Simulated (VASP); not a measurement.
Output of a VASP run:

OSZICAR:
```
       N       E                     dE             d eps       ncg     rms          rms(c)
DAV:   1     0.768196125985E+03    0.76820E+03   -0.33214E+04  5224   0.237E+03
DAV:   2     0.618848098978E+02   -0.70631E+03   -0.68830E+03  5200   0.564E+02
DAV:   3    -0.506712924955E+02   -0.11256E+03   -0.10936E+03  5232   0.221E+02
DAV:   4    -0.557375247970E+02   -0.50662E+01   -0.50346E+01  5664   0.537E+01
DAV:   5    -0.558622893509E+02   -0.12476E+00   -0.12464E+00  6228   0.766E+00    0.234E+01
DAV:   6    -0.552289725001E+02    0.63332E+00   -0.79289E+01  5848   0.852E+01    0.191E+01
DAV:   7    -0.505458191391E+02    0.46832E+01   -0.23432E+01  5572   0.515E+01    0.537E+00
DAV:   8    -0.504701962203E+02    0.75623E-01   -0.11422E+00  5664   0.582E+00    0.181E+00
DAV:   9    -0.504320315002E+02    0.38165E-01   -0.12631E-01  6280   0.354E+00    0.580E-01
DAV:  10    -0.504300106512E+02    0.20208E-02   -0.88853E-03  5720   0.737E-01    0.366E-01
DAV:  11    -0.504283158986E+02    0.16948E-02   -0.24522E-03  7312   0.455E-01    0.904E-02
DAV:  12    -0.504282978340E+02    0.18065E-04   -0.26588E-04  6060   0.131E-01    0.166E-02
DAV:  13    -0.504282981478E+02   -0.31383E-06   -0.11223E-05  6888   0.257E-02    0.744E-03
DAV:  14    -0.504282960800E+02    0.20679E-05   -0.99295E-07  6364   0.910E-03    0.313E-03
DAV:  15    -0.504282956316E+02    0.44832E-06   -0.86086E-08  2996   0.233E-03    0.615E-04
DAV:  16    -0.504282954557E+02    0.17591E-06   -0.30662E-08  2868   0.110E-03    0.411E-04
DAV:  17    -0.504282954016E+02    0.54089E-07   -0.71435E-09  2816   0.704E-04
   1 F= -.50428295E+02 E0= -.50428295E+02  d E =0.000000E+00
```

### OUTCAR
```
------------------------ aborting loop because EDIFF is reached ----------------------------------------
  FORCE on cell =-STRESS in cart. coord.  units (eV):
  Direction    XX          YY          ZZ          XY          YZ          ZX
  --------------------------------------------------------------------------------------
  Total       -0.0162191     -0.0162191      0.0572653      0.0000000      0.0000000     -0.0000000
  in kB       -0.2701910     -0.2701911      0.9539709      0.0000000      0.0000000     -0.0000000
  external PRESSURE =       0.1378629 kB  Pullay stress =       0.0000000 kB
  volume of cell :       96.18
      direct lattice vectors                 reciprocal lattice vectors
     2.586821438 -4.480506614  0.000000000     0.193287404 -0.111594523  0.000000000
     2.586821438  4.480506614  0.000000000     0.193287404  0.111594523  0.000000000
     0.000000000  0.000000000  4.149002293     0.000000000  0.000000000  0.241021800
  FREE ENERGIE OF THE ION-ELECTRON SYSTEM (eV)
  ---------------------------------------------------
  free  energy   TOTEN  =       -50.4282954016 eV

  energy  without entropy=      -50.4282954016  energy(sigma->0) =      -50.42829540

 total charge

# of ion       s       p       d       tot
------------------------------------------
    1        0.466   0.509   8.471   9.446
    2        0.466   0.509   8.471   9.446
    3        0.466   0.509   8.471   9.446
    4        0.466   0.509   8.471   9.446
    5        0.466   0.509   8.471   9.446
    6        0.466   0.509   8.471   9.446
    7        1.092   1.394  10.142  12.628
    8        1.092   1.394  10.142  12.628
--------------------------------------------------
tot          4.978   5.841  71.111  81.930

 Electric field gradients after diagonalization (V/A^2)
 (convention: |V_zz| > |V_xx| > |V_yy|)
----------------------------------------------------------------------
 ion       V_xx      V_yy      V_zz     asymmetry (V_yy - V_xx)/ V_zz
----------------------------------------------------------------------
   1       3.821     2.281    -6.102       0.252
   2       3.818     2.280    -6.098       0.252
   3       3.821     2.281    -6.102       0.252
   4       3.821     2.281    -6.102       0.252
   5       3.818     2.280    -6.098       0.252
   6       3.821     2.281    -6.102       0.252
   7       8.248     8.244   -16.491       0.000
   8       8.248     8.244   -16.491       0.000
```
(Selected blocks of OUTCAR.)

**POSCAR**
```
Ni3Sn
1
    2.5868214377    -4.4805066135     0.0000000000
    2.5868214377     4.4805066135    -0.0000000000
    0.0000000000     0.0000000000     4.1490022928
Ni Sn
6 2
Direct
  0.8404894524   0.6809789049   0.2500000000
  0.1595105476   0.8404894524   0.7500000000
  0.3190210951   0.1595105476   0.2500000000
  0.1595105476   0.3190210951   0.7500000000
  0.8404894524   0.1595105476   0.2500000000
  0.6809789049   0.8404894524   0.7500000000
  0.3333330000   0.6666670000   0.2500000000
  0.6666670000   0.3333330000   0.7500000000
```

Problem. Reconstruct the remaining input files.

Solution. This is not unique; one that fits is the input of the run itself, LDA (Ceperley-Alder, Perdew-Zunger), plane waves, VASP's LDA PAW potentials (set 64).

**KPOINTS**
```
K-points
0
G
  8 8 8
0 0 0
```

**INCAR**
```
SYSTEM = Ni3Sn
PREC = Accurate
ENCUT = 400
EDIFF = 1E-7
NELM = 100
ALGO = Normal
LREAL = .FALSE.
LASPH = .TRUE.
ISMEAR = -5
LMAXMIX = 4
LWAVE = .FALSE.
LCHARG = .TRUE.
LORBIT = 11
NEDOS = 601
ISIF = 2
LEFG = .TRUE.
```

POTCAR, in this order: Ni Sn_d (LDA.64 set). Program: vasp_std.

For a metal the tetrahedron method with Blöchl corrections gives inexact stress and forces.

The compound is Ni3Sn in the sg194 structure. It was relaxed first, which changed the volume by -7 %. The run is not spin-polarised, so no magnetic state was tried.
